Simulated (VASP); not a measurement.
# SrSi (Pm-3m) in VASP: a series of runs, part 2 of 2

VASP 6.6.1. The steps go on from the part before.

**3. Single point, PBE (27.08 Å³/atom)**

This run uses another cell than the first one, of 27.08 Å³/atom.

The input, INCAR:

```
ALGO = Normal
EDIFF = 1E-6
ENCUT = 500
GGA = PE
GGA_COMPAT = F
ISIF = 2
ISMEAR = 0
LASPH = T
LCHARG = F
LREAL = F
LWAVE = F
NBANDS = 14
NELM = 120
PREC = Accurate
SIGMA = 0.05
```

The input, KPOINTS:

```
k-points
0
Gamma
  10 10 10
```

The input, POSCAR:

```
SrSi
1.0
    3.7834593069      0.0000000000      0.0000000000
    0.0000000000      3.7834593069      0.0000000000
    0.0000000000      0.0000000000      3.7834593069
Sr Si
1 1
Direct
    0.0000000000      0.0000000000      0.0000000000
    0.5000000000      0.5000000000      0.5000000000
```

Potentials or basis: VASP PAW PBE potentials, release 64 (Sr_sv, Si).

Run with:

```
$ cat potpaw_PBE.64/Sr_sv/POTCAR potpaw_PBE.64/Si/POTCAR > POTCAR
$ mpirun -np 1 vasp_std > vasp.out
```

OUTCAR:

```text
EDIFF = 1E-6
   ENCUT = 500
   GGA = PE
   ISIF = 2
   ISMEAR = 0
   LASPH = T
   LREAL = F
   NELM = 120
   PREC = Accurate

 ion  position               nearest neighbor table
   1  0.000  0.000  0.000-   2 3.28   2 3.28   2 3.28   2 3.28   2 3.28   2 3.28   2 3.28   2 3.28

   2  0.500  0.500  0.500-   1 3.28   1 3.28   1 3.28   1 3.28   1 3.28   1 3.28   1 3.28   1 3.28

  LATTYP: Found a simple cubic cell.
 ALAT       =     3.7834593069

  Lattice vectors:

 A1 = (   3.7834593069,   0.0000000000,   0.0000000000)
 A2 = (   0.0000000000,   3.7834593069,   0.0000000000)
 A3 = (   0.0000000000,   0.0000000000,   3.7834593069)

Analysis of symmetry for initial positions (statically):
=====================================================================
 Subroutine PRICEL returns:
 Original cell was already a primitive cell.

 Routine SETGRP: Setting up the symmetry group for a
 simple cubic supercell.

 Subroutine GETGRP returns: Found 48 space group operations
 (whereof 48 operations were pure point group operations)
 out of a pool of 48 trial point group operations.

The static configuration has the point symmetry O_h .

Analysis of symmetry for dynamics (positions and initial velocities):
=====================================================================
 Subroutine PRICEL returns:
 Original cell was already a primitive cell.

 Routine SETGRP: Setting up the symmetry group for a
 simple cubic supercell.

 Subroutine GETGRP returns: Found 48 space group operations
 (whereof 48 operations were pure point group operations)
 out of a pool of 48 trial point group operations.

The dynamic configuration has the point symmetry O_h .

 Subroutine INISYM returns: Found 48 space group operations
 (whereof 48 operations are pure point group operations),
 and found     1 'primitive' translations

----------------------------------------------------------------------------------------

                                     Primitive cell

  volume of cell :      54.1586

  direct lattice vectors                    reciprocal lattice vectors
     3.783459307  0.000000000  0.000000000     0.264308380  0.000000000  0.000000000
     0.000000000  3.783459307  0.000000000     0.000000000  0.264308380  0.000000000
     0.000000000  0.000000000  3.783459307     0.000000000  0.000000000  0.264308380

  length of vectors
     3.783459307  3.783459307  3.783459307     0.264308380  0.264308380  0.264308380

  position of ions in fractional coordinates (direct lattice)
     0.000000000  0.000000000  0.000000000
     0.500000000  0.500000000  0.500000000

  ion indices of the primitive-cell ions
   primitive index   ion index
                 1           1
                 2           2

----------------------------------------------------------------------------------------

 KPOINTS: k-points

Automatic generation of k-mesh.
 Grid dimensions read from file:
 generate k-points for:   10   10   10

 Generating k-lattice:

  Cartesian coordinates                     Fractional coordinates (reciprocal lattice)
     0.026430838  0.000000000  0.000000000     0.100000000  0.000000000  0.000000000
     0.000000000  0.026430838  0.000000000     0.000000000  0.100000000  0.000000000
     0.000000000  0.000000000  0.026430838     0.000000000  0.000000000  0.100000000

  Length of vectors
[... 39 lines left out ...]
   total plane-waves  NPLWV =  21952
   dimension x,y,z NGX =    28 NGY =   28 NGZ =   28
   dimension x,y,z NGXF=    56 NGYF=   56 NGZF=   56
   ions per type =               1   1
   NGX,Y,Z   is equivalent  to a cutoff of  12.30, 12.30, 12.30 a.u.
   NGXF,Y,Z  is equivalent  to a cutoff of  24.61, 24.61, 24.61 a.u.
 SYSTEM =  unknown system
   PREC   = accura    normal or accurate (medium, high low for compatibility)
   ISTART =      0    job   : 0-new  1-cont  2-samecut
   ICHARG =      2    charge: 1-file 2-atom 10-const
   ISPIN  =      1    spin polarized calculation?
   LNONCOLLINEAR =      F non collinear calculations
   LSORBIT =      F    spin-orbit coupling
   LASPH  =      T    aspherical Exc in radial PAW
   ENCUT  =  500.0 eV  36.75 Ry    6.06 a.u.   6.90  6.90  6.90*2*pi/ulx,y,z
   NELM   =    120;   NELMIN=  2; NELMDL= -5     # of ELM steps
   EDIFF  = 0.1E-05   stopping-criterion for ELM
   LREAL  =      F    real-space projection
   EDIFFG = 0.1E-04   stopping-criterion for IOM
   NSW    =      0    number of steps for IOM
   IBRION =     -1    ionic relax: 0-MD 1-quasi-New 2-CG
   NFREE  =      0    steps in history (QN), initial steepest desc. (CG)
   ISIF   =      2    stress and relaxation
   ISYM   =      2    0-nonsym 1-usesym 2-fastsym
   POTIM  = 0.5000    time-step for ionic-motion
   TEBEG  =    0.0;   TEEND  =   0.0 temperature during run
   PSTRESS=    0.0 pullay stress
   NELECT =      14.0000    total number of electrons
   NUPDOWN=      -1.0000    fix difference up-down
   EMIN   =  10.00;   EMAX   =-10.00  energy-range for DOS
   EFERMI =   0.00;   METHOD = LEGACY
   ISMEAR =     0;   SIGMA  =   0.05  broadening in eV -4-tet -1-fermi 0-gaus
   EFERMI_NEDOS =   21; number of points for ismear=-14 and -15
   IALGO  =     38    algorithm
   IMIX   =      4    mixing-type and parameters
     AMIX     =   0.40;   BMIX     =  1.00
     AMIX_MAG =   1.60;   BMIX_MAG =  1.00
  volume/ion in A,a.u.               =      27.08       182.74
  Fermi-wavevector in a.u.,A,eV,Ry     =   1.042866  1.970731 14.797277  1.087569
  Thomas-Fermi vector in A             =   2.177550
   LORBIT       =      0    0 simple, 1 ext, 2 COOP (PROOUT), +10 PAW based schemes
   GGA     = PE    functional components
   LHFCALC =     F    Hartree Fock is set to
   AEXX    =    0.0000 exact exchange contribution
   IVDW    =     0    specifies the selected vdW correction
   LEPSILON=     F    determine dielectric tensor
   LRPA    =     F    only Hartree local field effects (RPA)
 non-spin polarized calculation
 Gauss-broadening in eV      SIGMA  =   0.05
  energy-cutoff  :      500.00
  volume of cell :       54.16
 maximum number of plane-waves:      1406
 NGX is ok and might be reduce to    28
   NGX = 13   NGY = 13   NGZ = 13

 number of electron      14.0000000 magnetization

 Free energy of the ion-electron system (eV)
  ---------------------------------------------------
  ext. energy  EPLUGINS =         0.00000000
  ---------------------------------------------------
  free energy    TOTEN  =        -7.27011823 eV

  energy without entropy =       -7.26565508  energy(sigma->0) =       -7.26788666

 E-fermi :   4.1079     XC(G=0):  -9.2741

 val. band max:        4.1075621713   @ k =   0.5000   0.1000   0.1000
 cond. band min:       4.1146702256   @ k =   0.1000   0.1000   0.1000
 fundamental gap:      0.0071080543
 Fermi energy:         4.1079305561

 k-point     1 :       0.0000    0.0000    0.0000
  band No.  band energies     occupation
      1     -31.2073      2.00000
      2     -13.1204      2.00000
      3     -13.1204      2.00000
      4     -13.1204      2.00000
      5      -4.3557      2.00000
      6       4.8603      0.00000
      7       4.8603      0.00000
      8       5.4236      0.00000
      9       5.4236      0.00000
     10       5.4236      0.00000
     11       8.8626      0.00000
     12       9.6145      0.00000
     13       9.6145      0.00000
     14       9.6145      0.00000
[... 377 lines left out ...]
      1     -31.1861      2.00000
      2     -13.3855      2.00000
      3     -13.1320      2.00000
      4     -13.1246      2.00000
      5      -3.3611      2.00000
      6       1.8986      2.00000
      7       4.1576      0.15979
      8       4.6093      0.00000
      9       6.1778      0.00000
     10       8.2499      0.00000
     11       8.7140      0.00000
     12      10.1903      0.00000
     13      10.4023      0.00000
     14      11.3281      0.00000

 [... further k-points ...]

------------------------ aborting loop because EDIFF is reached ----------------------------------------

  FORCE on cell =-STRESS in cart. coord.  units (eV):
  Direction    XX          YY          ZZ          XY          YZ          ZX
  --------------------------------------------------------------------------------------
  -------------------------------------------------------------------------------------
  Total        0.2720078      0.2720078      0.2720078     -0.0000000     -0.0000000      0.0000000
  in kB        8.0468281      8.0468281      8.0468281     -0.0000000     -0.0000000      0.0000000
  external PRESSURE =       8.0468281 kB  Pullay stress =       0.0000000 kB

 VOLUME and BASIS-vectors are now :
 -----------------------------------------------------------------------------
  energy-cutoff  :      500.00
  volume of cell :       54.16
      direct lattice vectors                 reciprocal lattice vectors
     3.783459307  0.000000000  0.000000000     0.264308380  0.000000000  0.000000000
     0.000000000  3.783459307  0.000000000     0.000000000  0.264308380  0.000000000
     0.000000000  0.000000000  3.783459307     0.000000000  0.000000000  0.264308380

 POSITION                                       TOTAL-FORCE (eV/Angst)
 -----------------------------------------------------------------------------------
      0.00000      0.00000      0.00000         0.000000      0.000000      0.000000
      1.89173      1.89173      1.89173         0.000000      0.000000      0.000000
 -----------------------------------------------------------------------------------
    total drift:                               -0.000000      0.000000     -0.000000

  FREE ENERGIE OF THE ION-ELECTRON SYSTEM (eV)
  ---------------------------------------------------
  free  energy   TOTEN  =        -7.2701182289 eV

  energy  without entropy=       -7.2656550849  energy(sigma->0) =       -7.26788666
```

OSZICAR:

```text
N       E                     dE             d eps       ncg     rms          rms(c)
DAV:   1     0.418672277203E+02    0.41867E+02   -0.63211E+03  1568   0.870E+02
DAV:   2    -0.524961447581E+01   -0.47117E+02   -0.44890E+02  2026   0.162E+02
DAV:   3    -0.724667025281E+01   -0.19971E+01   -0.19788E+01  2454   0.257E+01
DAV:   4    -0.729919623267E+01   -0.52526E-01   -0.52489E-01  2020   0.397E+00
DAV:   5    -0.730000924859E+01   -0.81302E-03   -0.81300E-03  2378   0.423E-01    0.185E+01
DAV:   6    -0.727687063897E+01    0.23139E-01   -0.23100E-02  2066   0.126E+00    0.110E+01
DAV:   7    -0.726961929579E+01    0.72513E-02   -0.52380E-02  2366   0.184E+00    0.336E-01
DAV:   8    -0.726994323692E+01   -0.32394E-03   -0.35551E-03  1874   0.337E-01    0.235E-01
DAV:   9    -0.727010447440E+01   -0.16124E-03   -0.13818E-04  2098   0.734E-02    0.112E-01
DAV:  10    -0.727011554937E+01   -0.11075E-04   -0.94460E-06  2092   0.263E-02    0.250E-02
DAV:  11    -0.727011832046E+01   -0.27711E-05   -0.26479E-06  1922   0.107E-02    0.670E-03
DAV:  12    -0.727011822895E+01    0.91519E-07   -0.19802E-07  1066   0.311E-03
   1 F= -.72701182E+01 E0= -.72678867E+01  d E =-.446314E-02
```

stdout:

```text
POSCAR found type information on POSCAR SrSi
 POSCAR found :  2 types and       2 ions
 scaLAPACK will be used
 LDA part: xc-table for (Slater+PW92), standard interpolation
 POSCAR, INCAR and KPOINTS ok, starting setup
 FFT: planning ... GRIDC
 FFT: planning ... GRID_SOFT
 FFT: planning ... GRID
 WAVECAR not read
 entering main loop
```

It took 23 s on 1 thread of Intel Xeon 8481C, shared host; peak memory 0.18 GiB.

What came out:

```yaml
Free_energy: -7.2701 eV
Pressure: 0.8 GPa
Band_gap_on_the_k_mesh: zero (bands 7 and 8 overlap by 3.56 eV)
```

**4. Single point, PBE (27.63 Å³/atom)**

The input, INCAR:

```
ALGO     = Normal         # electronic algorithm
EDIFF    = 1E-6           # SCF threshold, eV
ENCUT    = 500            # plane-wave cutoff, eV
GGA      = PE             # functional
GGA_COMPAT= F            
ISIF     = 2              # what is computed and relaxed
ISMEAR   = 0              # smearing method
LASPH    = T              # aspherical terms in the spheres
LCHARG   = F              # write CHGCAR
LREAL    = F              # projectors in reciprocal space
LWAVE    = F              # write WAVECAR
NBANDS   = 14             # bands
NELM     = 120            # most SCF steps
PREC     = Accurate       # precision mode
SIGMA    = 0.05           # smearing width, eV
```

KPOINTS is that of step 3.

The input, POSCAR:

```
SrSi
1.0
    3.8090239966      0.0000000000      0.0000000000
    0.0000000000      3.8090239966      0.0000000000
    0.0000000000      0.0000000000      3.8090239966
Sr Si
1 1
Direct
    0.0000000000      0.0000000000      0.0000000000
    0.5000000000      0.5000000000      0.5000000000
```

Potentials or basis: VASP PAW PBE potentials, release 64 (Sr_sv, Si).

Run with:

```
$ cat potpaw_PBE.64/Sr_sv/POTCAR potpaw_PBE.64/Si/POTCAR > POTCAR
$ mpirun -np 1 vasp_std > vasp.out
```

OUTCAR:

```text
EDIFF = 1E-6
   ENCUT = 500
   GGA = PE
   ISIF = 2
   ISMEAR = 0
   LASPH = T
   LREAL = F
   NELM = 120
   PREC = Accurate

 ion  position               nearest neighbor table
   1  0.000  0.000  0.000-   2 3.30   2 3.30   2 3.30   2 3.30   2 3.30   2 3.30   2 3.30   2 3.30

   2  0.500  0.500  0.500-   1 3.30   1 3.30   1 3.30   1 3.30   1 3.30   1 3.30   1 3.30   1 3.30

  LATTYP: Found a simple cubic cell.
 ALAT       =     3.8090239966

  Lattice vectors:

[... 593 lines left out ...]

 [... further k-points ...]

------------------------ aborting loop because EDIFF is reached ----------------------------------------

  FORCE on cell =-STRESS in cart. coord.  units (eV):
  Direction    XX          YY          ZZ          XY          YZ          ZX
  --------------------------------------------------------------------------------------
  -------------------------------------------------------------------------------------
  Total        0.0233760      0.0233760      0.0233760     -0.0000000     -0.0000000      0.0000000
  in kB        0.6777047      0.6777047      0.6777047     -0.0000000     -0.0000000      0.0000000
  external PRESSURE =       0.6777047 kB  Pullay stress =       0.0000000 kB

 VOLUME and BASIS-vectors are now :
 -----------------------------------------------------------------------------
  energy-cutoff  :      500.00
  volume of cell :       55.26
      direct lattice vectors                 reciprocal lattice vectors
     3.809023997  0.000000000  0.000000000     0.262534445  0.000000000  0.000000000
     0.000000000  3.809023997  0.000000000     0.000000000  0.262534445  0.000000000
     0.000000000  0.000000000  3.809023997     0.000000000  0.000000000  0.262534445

 POSITION                                       TOTAL-FORCE (eV/Angst)
 -----------------------------------------------------------------------------------
      0.00000      0.00000      0.00000         0.000000      0.000000      0.000000
      1.90451      1.90451      1.90451         0.000000      0.000000      0.000000
 -----------------------------------------------------------------------------------
    total drift:                               -0.000000      0.000000     -0.000000

  FREE ENERGIE OF THE ION-ELECTRON SYSTEM (eV)
  ---------------------------------------------------
  free  energy   TOTEN  =        -7.2732033440 eV

  energy  without entropy=       -7.2688669127  energy(sigma->0) =       -7.27103513
```

OSZICAR:

```text
N       E                     dE             d eps       ncg     rms          rms(c)
DAV:   1     0.434028932094E+02    0.43403E+02   -0.63316E+03  1568   0.872E+02
DAV:   2    -0.501622168349E+01   -0.48419E+02   -0.46092E+02  2012   0.162E+02
DAV:   3    -0.725506477892E+01   -0.22388E+01   -0.22227E+01  2514   0.268E+01
DAV:   4    -0.730185702954E+01   -0.46792E-01   -0.46780E-01  2012   0.361E+00
DAV:   5    -0.730265153219E+01   -0.79450E-03   -0.79443E-03  2356   0.407E-01    0.180E+01
DAV:   6    -0.727963371044E+01    0.23018E-01   -0.23738E-02  2022   0.127E+00    0.106E+01
DAV:   7    -0.727272422373E+01    0.69095E-02   -0.54089E-02  2334   0.185E+00    0.346E-01
DAV:   8    -0.727302724386E+01   -0.30302E-03   -0.38109E-03  1858   0.347E-01    0.225E-01
DAV:   9    -0.727318143726E+01   -0.15419E-03   -0.14303E-04  2134   0.747E-02    0.738E-02
DAV:  10    -0.727320071385E+01   -0.19277E-04   -0.12414E-05  1878   0.270E-02    0.204E-02
DAV:  11    -0.727320342280E+01   -0.27090E-05   -0.24154E-06  1928   0.102E-02    0.494E-03
DAV:  12    -0.727320334403E+01    0.78772E-07   -0.35141E-07  1156   0.393E-03
   1 F= -.72732033E+01 E0= -.72710351E+01  d E =-.433643E-02
```

Run time: 14 s. Hardware: 1 thread of Intel Xeon 8481C, shared host; peak memory 0.18 GiB.

What came out:

* Free energy: -7.2732 eV
* Pressure: 0.1 GPa
* Band gap on the k mesh: zero (bands 7 and 8 overlap by 3.48 eV)

Levels at points of the mesh, in eV from the Fermi level:
```csv
k point,band 3,band 4,band 5,band 6,band 7,band 8,band 9,band 10,band 11,band 12
"(0.00, 0.00, 0.00)",-17.28,-17.28,-8.39,0.79,0.79,1.28,1.28,1.28,4.56,5.44
"(0.50, 0.00, 0.00)",-17.24,-17.24,-6.90,-3.59,0.56,0.56,2.05,5.06,6.09,6.16
"(0.50, 0.50, 0.00)",-17.59,-17.21,-6.72,-1.65,-1.65,0.67,2.23,3.43,3.43,4.19
"(0.50, 0.50, 0.50)",-17.53,-17.53,-5.47,-2.46,-2.46,-2.46,4.20,4.20,4.20,7.55
```

**5. Summary**

| level | cell | gap on the mesh (eV) | pressure (GPa) |
| --- | --- | --- | --- |
| PBE+D3(BJ) | a = 3.809 Å, 2 atoms | none | -1.7 |
| PBE | a = 3.783 Å, 2 atoms | none | 0.8 |
| PBE | a = 3.809 Å, 2 atoms | none | 0.1 |

Alike in all rows: task single point; potentials or basis VASP PAW PBE potentials, release 64 (Sr_sv, Si); no spin polarisation; k mesh 10 × 10 × 10; cutoff (eV) 500; smearing gaussian 0.05 eV.

Total energies depend on the potentials used, so only differences within one code and one set of settings carry meaning.

The gap in the log of VASP goes by the Fermi energy; the results here count the filled bands.